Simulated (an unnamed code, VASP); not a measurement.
**Cross-check of ZrS2 (1T-ZrS2, 2 layers, AB stacking) between VASP and the unnamed code**

Aim: how closely do two programs agree when they are given the same cell, functional and k mesh? Of the first pair: The structure shown is the start of the unnamed-code relaxation below; VASP solves that cell, so the two are compared at the walk's first step.

Program: the unnamed code. Level of theory: plane waves, with VASP 6.6.1 beside it; PBE with D3(BJ). Results are calculated unless marked as measured.

**1. Starting point**

The cell holds 6 atoms: 4 S and 2 Zr. Its edges and angles: a = 3.680 Å, b = 3.680 Å, c = 25.602 Å, α = 90.0°, β = 90.0°, γ = 120.0°. Vacuum lies along c.

**2. The unnamed code: relaxation, PBE with D3(BJ)**

The unnamed code runs on its default PAW (the set named soft_2) files.

The two programs are compared at the cell with which this relaxation starts, whose forces are those of its first step.

input.yaml reads:

```yaml
crystal:
  lattice:
    - [3.68, 0.0, 0.0]
    - [-1.84, 3.1869734859, 0.0]
    - [0.0, 0.0, 25.6016082603]
  atoms:
    - { symbol: S, position: [0.6666666667, 0.3333333333, 0.3124803691] }
    - { symbol: Zr, position: [0.0, 0.0, 0.3740156465] }
    - { symbol: S, position: [0.3333333333, 0.6666666667, 0.4355509239] }
    - { symbol: S, position: [0.0, 0.0, 0.5644490761] }
    - { symbol: Zr, position: [0.3333333333, 0.6666666667, 0.6259843535] }
    - { symbol: S, position: [0.6666666667, 0.3333333333, 0.6875196309] }
kpoints:
  mp_grid: { grid: [12, 12, 1] }
hamiltonian:
  xc: pbe
  dispersion: d3bj
scf:
  occupations: { method: fermi_dirac, width: 0.05 }
  convergence: { dr2_threshold: 1.0e-08 }
efield:
  axis: 3
  dipole_correction: true
  ramp_position: 0.97
  ramp_width: 0.04
relax:
  f_tol: 0.01
  cell: { fix: [c, alpha, beta] }
output:
  write_potential: true
  write_density: true
  volumetric_format: npy
```

Started as:

```console
> dft run input.yaml --threads 4 --pin off --max-ram 8192MiB --backend cpu --events-out ev --progress --plain --runs-dir out
```

Numbers of over 12 decimals in the logs are rounded to 6 here.

Output:

```text
Warning: relax.cell: scf.convergence.dr2_threshold = 1e-8 eV is looser than the 6e-10 eV advised for a relaxation that steers and ends on the stress (1e-10 eV for each atom of the cell: 6). What an SCF threshold leaves in a stress goes as its square root, and in the free energy as the threshold itself, and one threshold admits the most on a small cell: [figures from the program's tests cut] Set scf.convergence.dr2_threshold to 6e-10 eV or tighter. The threshold is an SCF's pass mark: one that does not reach it within its budget of iterations ends unconverged, or closes short of it on a stop that the run arms, and scf.convergence.dr2_threshold's page says what that costs each kind of run
Engine: dft, aarch64-unknown-linux-gnu
Pseudopotentials: kind: paw
Pseudopotential: S, paw, valence charge 6, recommended cutoff 420 eV (normal), S.paw
Pseudopotential: Zr, paw, valence charge 12, recommended cutoff 420 eV (normal), Zr.paw
Functional definition: PBE
  parameter kappa = 0.804
  parameter beta = 0.066725
  exchange = pbe_x(kappa = kappa, mu = beta*pi^2/3)
  correlation = pbe_c(beta = beta)
Crystal: 6 atoms, lattice volume = 300.257 Å³
Basis set: ecut = 420 eV, 5869 PW (Γ), exchange–correlation on 50×50×360 points (8 copies of the dense FFT grid, shifted against one another)
Bands: 30, of which v1, the nominal top of the filled ones, is band 24 counted from 1 (23 counted from 0)
Symmetry: 6 space group operations
k-points: 19 of 144 (time reversal used)
Non-local potential: S, projectors of the file, l = 0: 2, l = 1: 2, l = 2: 2
Non-local potential: Zr, projectors of the file, l = 0: 3, l = 1: 2, l = 2: 2, l = 3: 2
PAW form: soft (Blöchl's): semilocal exchange-correlation on the pseudo side does not see the compensation charge
PAW one-centre angular grid: S, 110 points (default); XC on 64 Gauss nodes
PAW one-centre angular grid: Zr, 590 points (default); XC on 64 Gauss nodes
Initial density: superposition of atomic densities (neutral atoms: chi_scale 0, normalization atom), corrected by the library's trained network
Initial wavefunctions: pseudopotential atomic-orbital guess
Functional: x = pbe(κ = 0.804, μ = 0.219515), c = pbe(β = 0.066725)
SCF iter   1: F=—  HF=-11986.582676 eV  |F-HF|=—  |Δ(HF+E_count)|=         —  Δρ=8.04e-4  dr2=6.14e-3  ethr=1.77e-3  p=0.000 e·Å  D=2.82e-4 V/Å  ΔV_dip=-0.01 eV  dr2_dipole=1.15e-6  V_vac-E_F(+/−)=5.85/5.86 eV  ⟨swp⟩=6.2  Hψ=2596  notcnv=0
efield: sawtooth ramp at fractional position 0.9700 (set: `efield.ramp_position`, or a place that a band, a saddle search or an elastic batch's reference lends), width 0.0400; the density the first Hamiltonian is built on has a dipole p = 0.000 e·Å; the dipole correction subtracts the counter field D = 2.82e-4 V/Å, which shifts the + side's vacuum level by -0.01 eV against the − side's; the planar-averaged density in the ramp window peaks in size at 3.4e-5 e/Å³
preconditioner: auto → Resta (q_TF=auto, 2.010 Å⁻¹)  ε∞=4.1  [insulator: Δε(μ)=0.721 eV  Ē_g=6.875 eV  σ=0.050 eV  W_gap=1.00  n_scr=34 (ndim 8)  ℏωp=12.1 eV  f_vac=0.500  D(μ)=0.00/eV (n_scr^D=0)  ε∞_Penn≈4.1  vacuum switching on, ρ_ref=3.4e-3 e/Å³]
SCF iter   2: F=—  HF=-11986.586584 eV  |F-HF|=—  |Δ(HF+E_count)|=   3.91e-3  Δρ=5.34e-4  dr2=1.52e-3  ethr=1.28e-5  p=0.000 e·Å  D=2.79e-5 V/Å  ΔV_dip=-0.00 eV  dr2_dipole=3.51e-7  V_vac-E_F(+/−)=5.94/5.94 eV  ⟨swp⟩=2.4  Hψ=1217  notcnv=0
SCF iter   3: F=—  HF=-11986.586921 eV  |F-HF|=—  |Δ(HF+E_count)|=   3.37e-4  Δρ=2.45e-4  dr2=5.11e-4  ethr=3.16e-6  p=0.000 e·Å  D=5.26e-5 V/Å  ΔV_dip=-0.00 eV  dr2_dipole=4.96e-8  V_vac-E_F(+/−)=5.95/5.95 eV  ⟨swp⟩=2.0  Hψ=770  notcnv=0
SCF iter   4: F=—  HF=-11986.587435 eV  |F-HF|=—  |Δ(HF+E_count)|=   5.14e-4  Δρ=8.43e-5  dr2=7.98e-5  ethr=1.06e-6  p=-0.000 e·Å  D=-2.40e-5 V/Å  ΔV_dip=0.00 eV  dr2_dipole=2.15e-8  V_vac-E_F(+/−)=6.00/5.99 eV  ⟨swp⟩=2.0  Hψ=788  notcnv=0
SCF iter   5: F=—  HF=-11986.587353 eV  |F-HF|=—  |Δ(HF+E_count)|=   8.17e-5  Δρ=5.06e-5  dr2=3.48e-5  ethr=1.66e-7  p=-0.000 e·Å  D=-2.22e-7 V/Å  ΔV_dip=0.00 eV  dr2_dipole=1.02e-8  V_vac-E_F(+/−)=6.01/6.01 eV  ⟨swp⟩=2.0  Hψ=799  notcnv=0
SCF iter   6: F=—  HF=-11986.587344 eV  |F-HF|=—  |Δ(HF+E_count)|=   8.99e-6  Δρ=2.92e-5  dr2=5.47e-6  ethr=7.24e-8  p=-0.000 e·Å  D=-8.55e-6 V/Å  ΔV_dip=0.00 eV  dr2_dipole=1.53e-9  V_vac-E_F(+/−)=6.02/6.02 eV  ⟨swp⟩=2.0  Hψ=801  notcnv=0
SCF iter   7: F=—  HF=-11986.587396 eV  |F-HF|=—  |Δ(HF+E_count)|=   5.21e-5  Δρ=8.03e-6  dr2=2.49e-7  ethr=1.14e-8  p=0.000 e·Å  D=6.46e-7 V/Å  ΔV_dip=-0.00 eV  dr2_dipole=2.48e-10  V_vac-E_F(+/−)=6.02/6.02 eV  ⟨swp⟩=2.0  Hψ=825  notcnv=0
[...]
SCF iter   2: F=—  HF=-11986.998286 eV  |F-HF|=—  |Δ(HF+E_count)|=   3.29e-4  Δρ=5.05e-4  dr2=1.18e-3  ethr=7.67e-6  p=0.000 e·Å  D=1.90e-6 V/Å  ΔV_dip=-0.00 eV  dr2_dipole=1.65e-10  V_vac-E_F(+/−)=5.91/5.91 eV  ⟨swp⟩=2.1  Hψ=736  notcnv=0
SCF iter   3: F=—  HF=-11986.998216 eV  |F-HF|=—  |Δ(HF+E_count)|=   6.98e-5  Δρ=3.34e-4  dr2=3.70e-4  ethr=2.46e-6  p=0.000 e·Å  D=5.26e-8 V/Å  ΔV_dip=-0.00 eV  dr2_dipole=5.48e-11  V_vac-E_F(+/−)=5.93/5.93 eV  ⟨swp⟩=2.0  Hψ=732  notcnv=0
[...]
Initial wavefunctions: pseudopotential atomic-orbital guess (no wavefunctions were taken with the density)
iter 1 solved again at ethr=1.12e-6 eV; its pass at ethr=3.10e-3 eV (dr2=5.38e-4 eV) is discarded
SCF iter   1: F=—  HF=-11986.997949 eV  |F-HF|=—  |Δ(HF+E_count)|=         —  Δρ=1.19e-5  dr2=5.77e-8  ethr=1.12e-6  p=0.000 e·Å  D=2.11e-6 V/Å  ΔV_dip=-0.00 eV  dr2_dipole=2.84e-10  V_vac-E_F(+/−)=5.93/5.93 eV  ⟨swp⟩=3.1  Hψ=4301  notcnv=0
efield: sawtooth ramp at fractional position 0.9700 (set: `efield.ramp_position`, or a place that a band, a saddle search or an elastic batch's reference lends), width 0.0400; the density the first Hamiltonian is built on has a dipole p = 0.000 e·Å; the dipole correction subtracts the counter field D = 2.11e-6 V/Å, which shifts the + side's vacuum level by -0.00 eV against the − side's; the planar-averaged density in the ramp window peaks in size at 3.6e-7 e/Å³
eigensolver tolerance schedule: the retry pair's looser diagonalisation over-reported the residual by 9319.84 of it (diagonalisation noise at an unbounded share of the residual, at the tolerance the schedule requests for it); recorded, not acted on — ethr = c·dr2/N_el stays at c = 1.0e-1
preconditioner: auto → Resta (q_TF=auto, 2.016 Å⁻¹)  ε∞=3.9  [insulator: Δε(μ)=0.932 eV  Ē_g=7.233 eV  σ=0.050 eV  W_gap=1.00  n_scr=34 (ndim 8)  ℏωp=12.2 eV  f_vac=0.527  D(μ)=0.00/eV (n_scr^D=0)  ε∞_Penn≈3.9  vacuum switching on, ρ_ref=3.8e-3 e/Å³]
SCF iter   2: F=—  HF=-11986.997998 eV  |F-HF|=—  |Δ(HF+E_count)|=   4.83e-5  Δρ=6.14e-6  dr2=2.40e-8  ethr=1.20e-10  p=-0.000 e·Å  D=-3.39e-7 V/Å  ΔV_dip=0.00 eV  dr2_dipole=2.61e-10  V_vac-E_F(+/−)=5.93/5.93 eV  ⟨swp⟩=4.1  Hψ=1722  notcnv=0
SCF iter   3: F=-11986.997998 eV  HF=-11986.997998 eV  |F-HF|=2.59e-9  |Δ(HF+E_count)|=   3.01e-8  Δρ=2.60e-6  dr2=6.96e-9  ethr=2.08e-11  p=0.000 e·Å  D=2.37e-6 V/Å  ΔV_dip=-0.00 eV  dr2_dipole=2.11e-10  V_vac-E_F(+/−)=5.93/5.93 eV  ⟨swp⟩=10.4  Hψ=4273  notcnv=0
SCF 7 converged in 3 iterations: F = -11986.997998 eV  dr2 = 6.96e-9
relax step   7: F+E_penalty+E_count = -11986.99799771 eV  Δ(F+E_penalty+E_count) = +2.545e-4 eV  max|allowed force component| = 2.195e-3 eV/Å  Δτ_max = 0.0000 Å  P = -0.007 GPa  Ω = 294.534 Å³  fix = [c, alpha, beta]  reactions: c -0.026 GPa  stress off target by 2.44e-3 GPa on what of the cell is left free  SCF on the basis re-selected at this cell (its energy is not comparable with the rows above)  (3 SCF iters)
basis re-selected at this cell: Δ(F+E_penalty+E_count) = +2.545e-4 eV, ΔP = +0.001 GPa vs the last step (what re-selecting the basis moved, of the pressure what is left beyond the Pulay correction that the steps carried, after the strain that the cell walked since its last selection, with what the two solves' SCF thresholds leave and, on support functions, any second-order correction that the steps lacked; it is no m [...]
SCF converged after 3 iterations
Free energy (F): -11986.997998 eV
Harris-Foulkes:  -11986.997998 eV  (|F-HF|=2.59e-9)
Internal energy: -11986.997992 eV  (E = F + TS)
E sigma→0 (E₀):  -11986.997995 eV
Entropy (-TS):   -0.000005 eV (-0.001 meV/atom)
Fermi energy:    0.244281 eV
Dipole field:    D = -0.000014 V/Å  (p = -0.000022 e·Å, saw-weighted, corrected)
Work function:   Φ+ = 5.9303 eV   Φ− = 5.9300 eV
Levels:          The Fermi level and band energies are counted from a zero that moves with the ramp; work functions are not
--- Per-component energies (eV) ---
  E_band       = -674.539952
  E_kinetic    = 1094.117673
  E_local      = -27744.545054  (includes V_loc(G=0)·N_el)
  E_nonlocal   = 269.243568
  E_hartree    = 13309.637186
  E_xc         = -713.965642
  E_vxc        = -734.201139  (∫ρ·V_xc dr)
  E_paw        = -8307.695422  (= ΣΔE_a)
  E_vpaw       = -178.433551  (= ΣTr[D̂ρ^β])
  E_aug_tail   = 0.000054  (compensation charges beyond the density's cutoff)
  E_efield     = 0.000000  (sawtooth field / dipole correction)
  E_vefield    = 0.000169  (∫n·V_field dr)
  E_ewald      = 10107.980754
  E_disp       = -1.771110  (pairwise vdW)
  E_smearing   = -0.000005  (= −TS)
  E_closure    = 0.000000  (closes the sum)
  Σ components = -11986.997998   (vs F -11986.997998, Δ=0.00e0)
--- Forces (eV/Å), atoms counted from 1 ---
  atom   1  S      0.00000000     0.00000000     0.00219660
  atom   2  Zr     0.00000000    -0.00000000     0.00199724
  atom   3  S     -0.00000000    -0.00000000     0.00191018
  atom   4  S      0.00000000     0.00000000    -0.00186723
  atom   5  Zr     0.00000000     0.00000000    -0.00206566
  atom   6  S      0.00000000    -0.00000000    -0.00215869
  max |Σ_I F_I| component: 1.24e-5 eV/Å
--- Stress (GPa, compression-positive) ---
        0.002436       0.000000       0.000000
        0.000000       0.002436       0.000000
       -0.000000       0.000000      -0.025729
  P = ⅓ Tr σ = -0.0070 GPa (-0.070 kbar)
--- Band table (eV; the first three rows and the last of 19) ---
  k-point 0: bands = [... 20 lower, -0.2837, -0.2837, -0.2067, -0.2067, 1.4429, 1.4429, 1.4565, 1.4565, ... 2 higher]
  k-point 1: bands = [... 20 lower, -0.6770, -0.4920, -0.4842, -0.4087, 1.4981, 1.5389, 1.6838, 1.7173, ... 2 higher]
  k-point 2: bands = [... 20 lower, -0.8834, -0.8642, -0.7732, -0.4190, 1.3937, 1.5077, 2.1652, 2.2126, ... 2 higher]
  k-point 18: bands = [... 20 lower, -2.0869, -2.0702, -1.6363, -1.6363, 2.2079, 2.2080, 2.8617, 2.9470, ... 2 higher]
--- Relaxed structure (6 steps of the walk, 6 accepted, 1 SCFs on fresh bases) ---
  F+E_penalty+E_count = -11986.99799771 eV   max|allowed force component| = 2.195e-3 eV/Å   (the final SCF, on the basis selected at the relaxed cell)
  cell:  # Å, volume = 294.5342 Å³
    - [3.644760, 0, 0]
    - [-1.822380, 3.156455, 0]
    - [0, 0, 25.6016082603]
  atoms:
    - { symbol: S, position: [0.666667, 0.333333, 0.327664] }
    - { symbol: Zr, position: [7.085492509626686e-18, 3.174431552185012e-18, 0.384694] }
    - { symbol: S, position: [0.333333, 0.666667, 0.441567] }
    - { symbol: S, position: [-3.991913937950637e-18, -1.788451196726379e-18, 0.558433] }
    - { symbol: Zr, position: [0.333333, 0.666667, 0.615306] }
    - { symbol: S, position: [0.666667, 0.333333, 0.672336] }
```

Wall time 36 s (4 threads of Arm Neoverse V1, shared host); peak memory 0.62 GiB.

Reading the cycles: dr2 is the Hartree energy of the density residual (eV), the measure of convergence; HF is the Harris–Foulkes estimate of the energy, which meets the free energy F at convergence.

(Continued in part 2 of 2.)

[Lines on the potential files, build, host, timing and source positions are cut from VASP's logs without a mark.]

[Logs are printed without paths, hosts, clocks, repeated set-up lines and the standing remarks that a program may print on its own settings, such as how far it seeks lower states.]

[Hosts, paths, dates, database ids (printed as entryN), source tags and the programs' standing remarks are cut or masked in the printed files.]

[VASP runs that did not converge can be left out without a line of their own.]
